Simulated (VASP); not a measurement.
# CsI, self-consistent run: which settings are enough?

CsI, molecule in box, 2 atoms in the cell. R2SCAN; PAW potentials I, Cs_sv (PBE set). VASP 6.6.1.

Wanted: energy within 1 meV/atom.

What the run is for: comparing ways to reach the ground state; Accuracy asked: standard.

POSCAR:
```
CsI
1.0
    9.0000000000      0.0000000000      0.0000000000
    0.0000000000      9.0000000000      0.0000000000
    0.0000000000      0.0000000000     13.0000000000
I Cs
1 1
Direct
    0.5014444400      0.5023333300      0.3751080000
    0.5014444400      0.5023333300      0.6301227700
```

## Way to the ground state (with a PBE run first, the time holds both)

| Way to the ground state (with a PBE run first, the time holds both) | Energy less reference (meV/atom) | Time (s) |
|---|---|---|
| plain run (ALGO Normal) | 0.0 | 224 |
| PBE orbitals, then all bands at once (ALGO All, ISEARCH 1) | 0.0 | 131 |
| PBE orbitals, then ALGO Normal | 0.0 | 158 |
| ALGO Fast | 0.0 | 288 |
| all bands at once from scratch | 0.0 | 121 |
| PBE orbitals, then damped steps (TIME 0.2) | 0.0 | 113 |
| PBE orbitals, then damped steps (TIME 0.5) | 0.0 | 97 |
| linear mixing | 0.0 | 88 |
| slow linear mixing | 1.6 | 758 |
| more empty bands | 0.0 | 344 |
| kinetic-energy density not mixed (LMIXTAU F) | 0.0 | 116 |

Chosen: linear mixing, the fastest of those that stay within the tolerance.

## The input

INCAR:
```
METAGGA = R2SCAN
ISMEAR = 0
SIGMA = 0.03
LWAVE = False
LCHARG = False
ISIF = 0
NELM = 100
ALGO = Normal
PREC = Accurate
LASPH = True
LREAL = False
EDIFF = 1E-6
GGA_COMPAT = False
ENCUT = 440
EFERMI = MIDGAP
NELMDL = -8
LMIXTAU = True
AMIX = 0.2
BMIX = 1E-4
```

KPOINTS:
```
k-points
0
Gamma
  1 1 1
```

Commands:
```
cat potpaw_PBE.64/I/POTCAR potpaw_PBE.64/Cs_sv/POTCAR > POTCAR
mpirun -np 1 vasp_gam > vasp.out
```

The chosen input took VASP 6.6.1 88 s on 1 core (AMD EPYC 9R14 (Zen 4)), a shared host.
